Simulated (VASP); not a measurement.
# NO on Al(100): which site?, part 5 of 8

Which site of Al(100) does NO prefer, and what does it do to the work function?

VASP 6.6.1, plane waves and PAW; the level of theory is named at each step.

So far. Step 6 (The free molecule): The run ended after 3 ionic steps, 0.006 eV below its first step, once the forces on the free atoms met EDIFFG = -0.03. Step 6 (The free molecule): Energy at zero smearing: -12.31764 eV.

## (7) Relaxing the adsorbate, site ontop

This step: PBE, spin-polarised, with small moments to start from; plane waves and PAW (Al, N, O) (VASP 6.6.1).

System of this step: Al16NO (Al(100)). The cell holds 18 atoms: 16 Al, 1 N and 1 O. Cell: a = 5.713 Å, b = 5.713 Å, c = 21.060 Å, α = 90.0°, β = 90.0°, γ = 90.0°. It derives from Al. NO over the ontop site of Al(100). Vacuum lies along c.

The adsorbate starts over a high-symmetry site, and it relaxes with the upper layers within that symmetry.

Contents of INCAR:

```
SYSTEM = Al16NO
PREC = Normal
ENCUT = 440
EDIFF = 1E-05
NELM = 120
ISMEAR = 1
SIGMA = 0.15
LREAL = Auto
ALGO = Fast
GGA = PE
NBANDS = 57
ISPIN = 2
MAGMOM = 0 0 0 0 0 0 0 0 0 0 0 0 0 0 0 0 0.6 0.6
LORBIT = 11
LWAVE = .FALSE.
LCHARG = .FALSE.
KPAR = 2
NCORE = 2
LASPH = .TRUE.
IBRION = 2
NSW = 50
ISIF = 2
EDIFFG = -0.03
POTIM = 0.4
MAXMIX = 40
IDIPOL = 3
LDIPOL = .TRUE.
DIPOL = 0.5 0.5 0.527
```

Contents of POSCAR:

```
Al16NO
1.0
    5.7133105993      0.0000000000      0.0000000000
    0.0000000000      5.7133105993      0.0000000000
    0.0000000000      0.0000000000     21.0598810017
Al N O
16 1 1
Selective dynamics
Direct
    0.2500000000      0.2500000000      0.3561273700  F F F
    0.7500000000      0.2500000000      0.3561273700  F F F
    0.2500000000      0.7500000000      0.3561273700  F F F
    0.7500000000      0.7500000000      0.3561273700  F F F
    0.0000000000      0.0000000000      0.4520424600  F F F
    0.5000000000      0.0000000000      0.4520424600  F F F
    0.0000000000      0.5000000000      0.4520424600  F F F
    0.5000000000      0.5000000000      0.4520424600  F F F
    0.2500000000      0.2500000000      0.5437060800  T T T
    0.7500000000      0.2500000000      0.5437060800  T T T
    0.2500000000      0.7500000000      0.5437060800  T T T
    0.7500000000      0.7500000000      0.5437060800  T T T
    0.0000000000      0.0000000000      0.6418615400  T T T
    0.5000000000      0.0000000000      0.6418615400  T T T
    0.0000000000      0.5000000000      0.6418615400  T T T
    0.5000000000      0.5000000000      0.6418615400  T T T
    0.0000000000      0.0000000000      0.7320804700  T T T
    0.0000000000      0.0000000000      0.7871615000  T T T
```

Contents of KPOINTS:

```
Automatic mesh
0
Gamma
4 4 1
0 0 0
```

PAW data sets: Al, N and O (PBE family, release 64).

Run with:

```
$ mpirun -np 4 vasp_std
```

Output:

```text
[banner, memory and clock lines left out]
running    4 mpi-ranks, on    1 nodes
 distrk:  each k-point on    2 cores,    2 groups
 distr:  one band on    2 cores,    1 groups

 POSCAR found type information on POSCAR AlN O
 POSCAR found :  3 types and      18 ions
 LDA part: xc-table for (Slater+PW92), standard interpolation
 POSCAR, INCAR and KPOINTS ok, starting setup
 FFT: planning ... GRIDC
 FFT: planning ... GRID_SOFT
 FFT: planning ... GRID
 WAVECAR not read
 entering main loop
       N       E                     dE             d eps       ncg     rms          rms(c)
DAV:   1     0.200441894014E+03    0.20044E+03   -0.16867E+04  1368   0.663E+02
DAV:   2    -0.438692443519E+02   -0.24431E+03   -0.23030E+03  1856   0.139E+02
DAV:   3    -0.706807055124E+02   -0.26811E+02   -0.25618E+02  1887   0.421E+01
DAV:   4    -0.717575511956E+02   -0.10768E+01   -0.10381E+01  1720   0.977E+00
DAV:   5    -0.718224005717E+02   -0.64849E-01   -0.64818E-01  2184   0.236E+00    0.862E+00
RMM:   6    -0.693295492519E+02    0.24929E+01   -0.19337E+00  1416   0.290E+00    0.450E+00
RMM:   7    -0.691649235600E+02    0.16463E+00   -0.58581E-01  1430   0.191E+00    0.260E+00
RMM:   8    -0.701580286527E+02   -0.99311E+00   -0.28867E-01  1442   0.127E+00    0.667E+00
RMM:   9    -0.690323556357E+02    0.11257E+01   -0.13065E-01  1405   0.903E-01    0.131E+00
RMM:  10    -0.689470692942E+02    0.85286E-01   -0.46698E-02  1426   0.574E-01    0.503E-01
RMM:  11    -0.689881219969E+02   -0.41053E-01   -0.13256E-02  1510   0.343E-01    0.384E-01
RMM:  12    -0.690282561958E+02   -0.40134E-01   -0.88648E-03  1405   0.239E-01    0.210E-01
RMM:  13    -0.690366633421E+02   -0.84071E-02   -0.23411E-03  1465   0.131E-01    0.146E-01
RMM:  14    -0.690393532606E+02   -0.26899E-02   -0.17226E-03  1416   0.941E-02    0.124E-01
RMM:  15    -0.690398766726E+02   -0.52341E-03   -0.78702E-04  1415   0.621E-02    0.103E-01
RMM:  16    -0.690406682344E+02   -0.79156E-03   -0.30409E-04  1353   0.427E-02    0.666E-02
RMM:  17    -0.690427339504E+02   -0.20657E-02   -0.18438E-04  1306   0.354E-02    0.380E-02
RMM:  18    -0.690439915238E+02   -0.12576E-02   -0.19303E-04  1271   0.324E-02    0.205E-02
RMM:  19    -0.690452897395E+02   -0.12982E-02   -0.14895E-04  1250   0.257E-02    0.125E-02
RMM:  20    -0.690459250054E+02   -0.63527E-03   -0.60027E-05  1144   0.167E-02    0.149E-02
RMM:  21    -0.690463346834E+02   -0.40968E-03   -0.47399E-05  1127   0.135E-02    0.122E-02
RMM:  22    -0.690464946282E+02   -0.15994E-03   -0.28541E-05  1086   0.103E-02    0.790E-03
RMM:  23    -0.690465441061E+02   -0.49478E-04   -0.98486E-06   988   0.639E-03    0.444E-03
RMM:  24    -0.690465695921E+02   -0.25486E-04   -0.71422E-06   930   0.488E-03    0.126E-03
RMM:  25    -0.690465750799E+02   -0.54878E-05   -0.19344E-06   789   0.331E-03
   1 F= -.69046575E+02 E0= -.69045156E+02  d E =-.690466E+02  mag=     0.8713
 curvature:   0.00 expect dE= 0.000E+00 dE for cont linesearch  0.000E+00
 trial: gam= 0.00000 g(F)=  0.132E+01 g(S)=  0.000E+00 ort = 0.000E+00 (trialstep = 0.100E+01)
 search vector abs. value=  0.132E+01
 bond charge predicted
       N       E                     dE             d eps       ncg     rms          rms(c)
DAV:   1    -0.682772610339E+02    0.76931E+00   -0.26477E+02  1618   0.442E+01    0.653E+00
RMM:   2    -0.682756066501E+02    0.16544E-02   -0.42833E+00  1412   0.603E+00    0.108E+01
RMM:   3    -0.678010282829E+02    0.47458E+00   -0.21983E+00  1407   0.427E+00    0.387E+00
RMM:   4    -0.676565484421E+02    0.14448E+00   -0.33153E-01  1423   0.182E+00    0.184E+00
RMM:   5    -0.675574855176E+02    0.99063E-01   -0.19852E-01  1426   0.120E+00    0.135E+00
RMM:   6    -0.675301082564E+02    0.27377E-01   -0.94563E-02  1420   0.840E-01    0.863E-01
RMM:   7    -0.675802855647E+02   -0.50177E-01   -0.30033E-02  1417   0.441E-01    0.416E-01
RMM:   8    -0.675856789414E+02   -0.53934E-02   -0.15703E-02  1411   0.307E-01    0.144E-01
RMM:   9    -0.675925192548E+02   -0.68403E-02   -0.27527E-03  1423   0.160E-01    0.924E-02
RMM:  10    -0.675983263182E+02   -0.58071E-02   -0.95389E-04  1428   0.930E-02    0.644E-02
RMM:  11    -0.676027568771E+02   -0.44306E-02   -0.46183E-04  1328   0.635E-02    0.483E-02
RMM:  12    -0.676067795522E+02   -0.40227E-02   -0.31465E-04  1295   0.483E-02    0.367E-02
RMM:  13    -0.676092340170E+02   -0.24545E-02   -0.11982E-04  1255   0.297E-02    0.213E-02
RMM:  14    -0.676122820971E+02   -0.30481E-02   -0.18668E-04  1261   0.304E-02    0.145E-02
RMM:  15    -0.676129268344E+02   -0.64474E-03   -0.36493E-05  1112   0.153E-02    0.789E-03
RMM:  16    -0.676134462871E+02   -0.51945E-03   -0.25656E-05  1061   0.113E-02    0.401E-03
RMM:  17    -0.676135533498E+02   -0.10706E-03   -0.10453E-05   964   0.733E-03    0.383E-03
RMM:  18    -0.676135762646E+02   -0.22915E-04   -0.42920E-06   876   0.491E-03    0.236E-03
RMM:  19    -0.676135805851E+02   -0.43205E-05   -0.14648E-06   814   0.362E-03
   2 F= -.67613581E+02 E0= -.67617169E+02  d E =0.143299E+01  mag=     1.0598
[... from here on, the cycles between the ionic steps are left out ...]
   3 F= -.69137558E+02 E0= -.69137138E+02  d E =-.909830E-01  mag=     0.9534
   4 F= -.69139737E+02 E0= -.69139181E+02  d E =-.931622E-01  mag=     0.9448
   5 F= -.69139800E+02 E0= -.69139215E+02  d E =-.932252E-01  mag=     0.9431
   6 F= -.69154475E+02 E0= -.69154352E+02  d E =-.146746E-01  mag=     0.9195
   7 F= -.69158425E+02 E0= -.69158682E+02  d E =-.186243E-01  mag=     0.9018
   8 F= -.69158428E+02 E0= -.69158706E+02  d E =-.186279E-01  mag=     0.9009
   9 F= -.69157595E+02 E0= -.69157803E+02  d E =0.833324E-03  mag=     0.8864
  10 F= -.69158868E+02 E0= -.69159125E+02  d E =-.440194E-03  mag=     0.8947
  11 F= -.69159715E+02 E0= -.69160019E+02  d E =-.846951E-03  mag=     0.8943
  12 F= -.69161696E+02 E0= -.69162152E+02  d E =-.282772E-02  mag=     0.8911
  13 F= -.69163284E+02 E0= -.69164052E+02  d E =-.441584E-02  mag=     0.8841
  14 F= -.69163243E+02 E0= -.69163956E+02  d E =-.437457E-02  mag=     0.8851
  15 F= -.69163285E+02 E0= -.69164022E+02  d E =-.441701E-02  mag=     0.8845
  16 F= -.69164045E+02 E0= -.69164856E+02  d E =-.759175E-03  mag=     0.8785
  17 F= -.69165308E+02 E0= -.69166321E+02  d E =-.202314E-02  mag=     0.8552
  18 F= -.69165560E+02 E0= -.69166609E+02  d E =-.251777E-03  mag=     0.8545
  19 F= -.69166010E+02 E0= -.69167160E+02  d E =-.701581E-03  mag=     0.8535
  20 F= -.69166031E+02 E0= -.69167203E+02  d E =-.723008E-03  mag=     0.8530
  21 F= -.69166076E+02 E0= -.69167256E+02  d E =-.448067E-04  mag=     0.8522
  22 F= -.69166229E+02 E0= -.69167423E+02  d E =-.197472E-03  mag=     0.8488
  23 F= -.69166467E+02 E0= -.69167690E+02  d E =-.435322E-03  mag=     0.8442
  24 F= -.69166596E+02 E0= -.69167884E+02  d E =-.564108E-03  mag=     0.8356
  25 F= -.69166595E+02 E0= -.69167867E+02  d E =-.563338E-03  mag=     0.8377
  26 F= -.69166581E+02 E0= -.69167854E+02  d E =-.549094E-03  mag=     0.8376
  27 F= -.69166672E+02 E0= -.69167976E+02  d E =-.911528E-04  mag=     0.8386
  28 F= -.69166643E+02 E0= -.69167944E+02  d E =-.619565E-04  mag=     0.8387
  29 F= -.69166706E+02 E0= -.69168019E+02  d E =-.639398E-04  mag=     0.8380
  30 F= -.69166831E+02 E0= -.69168174E+02  d E =-.188444E-03  mag=     0.8362
  31 F= -.69166869E+02 E0= -.69168278E+02  d E =-.226858E-03  mag=     0.8316
  32 F= -.69166897E+02 E0= -.69168295E+02  d E =-.271765E-04  mag=     0.8305
  33 F= -.69166916E+02 E0= -.69168311E+02  d E =-.464333E-04  mag=     0.8302
  34 F= -.69166845E+02 E0= -.69168247E+02  d E =0.706083E-04  mag=     0.8305
  35 F= -.69167063E+02 E0= -.69168473E+02  d E =-.147039E-03  mag=     0.8300
  36 F= -.69167182E+02 E0= -.69168601E+02  d E =-.266624E-03  mag=     0.8311
  37 F= -.69167372E+02 E0= -.69168803E+02  d E =-.456047E-03  mag=     0.8333
  38 F= -.69167348E+02 E0= -.69168797E+02  d E =-.432112E-03  mag=     0.8392
  39 F= -.69167419E+02 E0= -.69168861E+02  d E =-.503610E-03  mag=     0.8363
  40 F= -.69167498E+02 E0= -.69168992E+02  d E =-.788961E-04  mag=     0.8399
  41 F= -.69167510E+02 E0= -.69168990E+02  d E =-.909328E-04  mag=     0.8386
  42 F= -.69167625E+02 E0= -.69169140E+02  d E =-.114516E-03  mag=     0.8375
 trial-energy change:   -0.000115  1 .order   -0.000147   -0.000202   -0.000092
 step:   0.7594(harm=  0.7594)  dis= 0.00116  next Energy=   -69.167695 (dE=-0.185E-03)
 bond charge predicted
       N       E                     dE             d eps       ncg     rms          rms(c)
DAV:   1    -0.691676423399E+02   -0.19579E-04   -0.17230E-02  1495   0.409E-01    0.484E-02
RMM:   2    -0.691676688377E+02   -0.26498E-04   -0.27970E-04  1217   0.539E-02    0.130E-02
RMM:   3    -0.691676799747E+02   -0.11137E-04   -0.51397E-05  1036   0.224E-02    0.802E-03
RMM:   4    -0.691676859133E+02   -0.59386E-05   -0.85645E-06   824   0.940E-03
  43 F= -.69167686E+02 E0= -.69169232E+02  d E =-.175539E-03  mag=     0.8366
 curvature:  -0.94 expect dE=-0.336E-04 dE for cont linesearch -0.254E-05
 trial: gam=-0.01937 g(F)=  0.359E-04 g(S)=  0.000E+00 ort = 0.571E-04 (trialstep = 0.483E+00)
 search vector abs. value=  0.341E-04
 reached required accuracy - stopping structural energy minimisation
```

The job ended after 25 min (4 MPI ranks of Intel Xeon Platinum 8259CL at 2.50GHz (Skylake/Cascade Lake), shared host; peak memory 1.4 GiB).

From OUTCAR (step 7):

```text
   k-points           NKPTS =      6   k-points in BZ     NKDIM =      6   number of bands    NBANDS=     57

   NELECT =      59.0000    total number of electrons

 dipolmoment           0.000000      0.000000      0.158575 electrons x Angstroem

 E-fermi :   0.5082

 spin component 1
 k-point     1 :       0.0000    0.0000    0.0000
  band No.  band energies     occupation
    ...
     26      -0.7729      1.00000
     27      -0.6987      1.00000
     28      -0.6283      1.00000
     29      -0.1247      1.00000
     30      -0.1247      1.00000
     31       0.5484      0.28183
     32       0.7581     -0.02006
     33       0.8191     -0.00629
     34       0.8311     -0.00473
     35       0.8311     -0.00473
    ...

 k-point     2 :       0.2500    0.0000    0.0000
  band No.  band energies     occupation
    ...
     26      -0.7662      1.00000
     27      -0.3018      1.00000
     28      -0.2975      1.00000
     29       0.1756      1.00372
     30       0.2688      1.02323
     31       0.5568      0.24119
     32       1.0525     -0.00000
     33       1.1513     -0.00000
     34       1.1842     -0.00000
     35       1.2435     -0.00000
    ...

  Total       -5.1475984     -5.1475984      0.2383361      0.0000000      0.0000000      0.0000000
  in kB      -11.9973038    -11.9973038      0.5554804      0.0000000      0.0000000      0.0000000
  external PRESSURE =      -7.8130424 kB  Pullay stress =       0.0000000 kB

 POSITION                                       TOTAL-FORCE (eV/Angst)
 -----------------------------------------------------------------------------------
      1.42833      1.42833      7.50000        -0.034985     -0.034985     -0.087586
      4.28498      1.42833      7.50000         0.034985     -0.034985     -0.087586
      1.42833      4.28498      7.50000        -0.034985      0.034985     -0.087586
      4.28498      4.28498      7.50000         0.034985      0.034985     -0.087586
      0.00000      0.00000      9.51996         0.000000      0.000000      0.140846
      2.85666      0.00000      9.51996         0.000000      0.000000      0.073067
      0.00000      2.85666      9.51996        -0.000000      0.000000      0.073067
      2.85666      2.85666      9.51996        -0.000000      0.000000      0.140977
      1.43852      1.43852     11.48178        -0.001554     -0.001554     -0.010817
      4.27479      1.43852     11.48178         0.001554     -0.001554     -0.010817
      1.43852      4.27479     11.48178        -0.001554      0.001554     -0.010817
      4.27479      4.27479     11.48178         0.001554      0.001554     -0.010817
      0.00000      0.00000     13.51118         0.000000      0.000000     -0.013282
      2.85666      0.00000     13.55236         0.000000      0.000000     -0.007194
      0.00000      2.85666     13.55236        -0.000000      0.000000     -0.007194
      2.85666      2.85666     13.58092         0.000000      0.000000     -0.001702
      0.00000      0.00000     15.32587        -0.000000      0.000000      0.006100
      0.00000      0.00000     16.53005        -0.000000      0.000000     -0.011074
 -----------------------------------------------------------------------------------
    total drift:                               -0.000000     -0.000000      0.078348

  FREE ENERGIE OF THE ION-ELECTRON SYSTEM (eV)
  ---------------------------------------------------
  free  energy   TOTEN  =       -69.1676859133 eV

  energy  without entropy=      -69.1723246639  energy(sigma->0) =      -69.16923216

 vacuum level on the upper side and lower side of the slab         5.392         4.537

 magnetization (x)
# of ion       s       p       d       tot
------------------------------------------
    1        0.001  -0.001   0.000  -0.001
    2        0.001  -0.001   0.000  -0.001
    3        0.001  -0.001   0.000  -0.001
    4        0.001  -0.001   0.000  -0.001
    5        0.000   0.007   0.000   0.007
    6       -0.001  -0.000   0.000  -0.002
    7       -0.001  -0.000   0.000  -0.002
    8       -0.001  -0.004   0.000  -0.005
    9       -0.001   0.002   0.000   0.001
   10       -0.001   0.002   0.000   0.001
   11       -0.001   0.002   0.000   0.001
   12       -0.001   0.002   0.000   0.001
   13       -0.001  -0.003   0.000  -0.004
   14        0.002  -0.007   0.000  -0.005
   15        0.002  -0.007   0.000  -0.005
   16       -0.002   0.002   0.000  -0.000
   17        0.008   0.297   0.000   0.305
   18        0.004   0.319   0.000   0.323
--------------------------------------------------
tot          0.008   0.605   0.000   0.613

[... 8 parts as in an earlier step ...]

[... 14 further parts left out ...]
```

CONTCAR:

```
Al16NO
   1.00000000000000
     5.7133105992999997    0.0000000000000000    0.0000000000000000
     0.0000000000000000    5.7133105992999997    0.0000000000000000
     0.0000000000000000    0.0000000000000000   21.0598810016999991
  Al              N               O
    16     1     1
Selective dynamics
Direct
     0.2500000000000000    0.2500000000000000    0.3561273700000029   F   F   F
     0.7500000000000000    0.2500000000000000    0.3561273700000029   F   F   F
     0.2500000000000000    0.7500000000000000    0.3561273700000029   F   F   F
     0.7500000000000000    0.7500000000000000    0.3561273700000029   F   F   F
     0.0000000000000000    0.0000000000000000    0.4520424600000013   F   F   F
     0.5000000000000000    0.0000000000000000    0.4520424600000013   F   F   F
     0.0000000000000000    0.5000000000000000    0.4520424600000013   F   F   F
     0.5000000000000000    0.5000000000000000    0.4520424600000013   F   F   F
     0.2517835251758953    0.2517835251758953    0.5451968554895592   T   T   T
     0.7482164748241045    0.2517835251758953    0.5451968554895592   T   T   T
     0.2517835251758953    0.7482164748241045    0.5451968554895592   T   T   T
     0.7482164748241045    0.7482164748241045    0.5451968554895592   T   T   T
     0.0000000000000000    0.0000000000000000    0.6415603068242670   T   T   T
     0.5000000000000000    0.0000000000000000    0.6435156952551281   T   T   T
     0.0000000000000000    0.5000000000000000    0.6435156952551281   T   T   T
     0.5000000000000000    0.5000000000000000    0.6448715566945853   T   T   T
     0.0000000000000000    0.0000000000000000    0.7277283800771439   T   T   T
     0.0000000000000000    0.0000000000000000    0.7849071046672342   T   T   T
```

Step by step (22 of 43):

```csv
step,energy less that of the first step (eV),largest force (eV/Å)
1,0.0000,4.4469
3,-0.0910,0.9536
5,-0.0932,0.5995
7,-0.1118,0.1280
9,-0.1110,0.5899
11,-0.1131,0.1278
13,-0.1167,0.0715
15,-0.1167,0.0711
17,-0.1187,0.2382
19,-0.1194,0.0605
21,-0.1195,0.0609
23,-0.1199,0.0302
25,-0.1200,0.0571
27,-0.1201,0.0693
29,-0.1201,0.0622
31,-0.1203,0.0369
33,-0.1203,0.0961
35,-0.1205,0.0996
37,-0.1208,0.1000
39,-0.1208,0.1066
41,-0.1209,0.0921
43,-0.1211,0.0133
```

The atoms that moved most (Å):

```csv
atom,dx,dy,dz,length
N17,0.000,0.000,-0.092,0.092
Al16,0.000,0.000,0.063,0.063
O18,0.000,0.000,-0.047,0.047
Al14,0.000,0.000,0.035,0.035
Al15,0.000,0.000,0.035,0.035
Al10,-0.010,0.010,0.031,0.035
Al11,0.010,-0.010,0.031,0.035
Al9,0.010,0.010,0.031,0.035
```

Final coordinates:

```cif
data_structure
_symmetry_space_group_name_H-M 'P 1'
_symmetry_Int_Tables_number 1
_cell_length_a 5.7133
_cell_length_b 5.7133
_cell_length_c 21.0599
_cell_angle_alpha 90.000
_cell_angle_beta 90.000
_cell_angle_gamma 90.000
_cell_volume 687.43
loop_
_atom_site_label
_atom_site_type_symbol
_atom_site_fract_x
_atom_site_fract_y
_atom_site_fract_z
_atom_site_occupancy
Al1 Al 0.25000 0.25000 0.35613 1
Al2 Al 0.75000 0.25000 0.35613 1
Al3 Al 0.25000 0.75000 0.35613 1
Al4 Al 0.75000 0.75000 0.35613 1
Al5 Al 0.00000 0.00000 0.45204 1
Al6 Al 0.50000 0.00000 0.45204 1
Al7 Al 0.00000 0.50000 0.45204 1
Al8 Al 0.50000 0.50000 0.45204 1
Al9 Al 0.25178 0.25178 0.54520 1
Al10 Al 0.74822 0.25178 0.54520 1
Al11 Al 0.25178 0.74822 0.54520 1
Al12 Al 0.74822 0.74822 0.54520 1
Al13 Al 0.00000 0.00000 0.64156 1
Al14 Al 0.50000 0.00000 0.64352 1
Al15 Al 0.00000 0.50000 0.64352 1
Al16 Al 0.50000 0.50000 0.64487 1
N17 N 0.00000 0.00000 0.72773 1
O18 O 0.00000 0.00000 0.78491 1
```

This step gave:

```
electronic cycles                                 : 248
electrons                                         : 59
free energy (TOTEN)                               : -69.1677 eV
energy at zero smearing                           : -69.1692 eV
Fermi energy                                      : 0.5082 eV
moment of the cell, from the last line of the log : 0.8366 μB
dipole moment                                     : 0, 0, 0.1586 e·Å
```

Spin moment in the PAW sphere by atom:

```csv
atom,spin moment in the PAW sphere (μB)
Al1,-0.001
Al2,-0.001
Al3,-0.001
Al4,-0.001
Al5,0.007
Al6,-0.002
Al7,-0.002
Al8,-0.005
Al9,0.001
Al10,0.001
Al11,0.001
Al12,0.001
Al13,-0.004
Al14,-0.005
Al15,-0.005
Al16,0.000
N17,0.305
O18,0.323
```

The run ended after 43 ionic steps, 0.121 eV below its first step, once the forces on the free atoms met EDIFFG = -0.03.

VASP counts the dipole in electrons times Å, so a positive number points the physical dipole along −c.

[end of part 5 of 8]

[Lines on the potential files, build, host, timing and source positions are cut from VASP's logs without a mark.]

[Logs are printed without paths, hosts, clocks, repeated set-up lines and the standing remarks that a program may print on its own settings, such as how far it seeks lower states.]

[Hosts, paths, dates, database ids (printed as entryN), source tags and the programs' standing remarks are cut or masked in the printed files.]

[Runs that stopped without an error message from VASP are left out.]

[In band tables of VASP the shares of atoms and orbitals are scaled to a sum of 1 inside the atoms' spheres.]
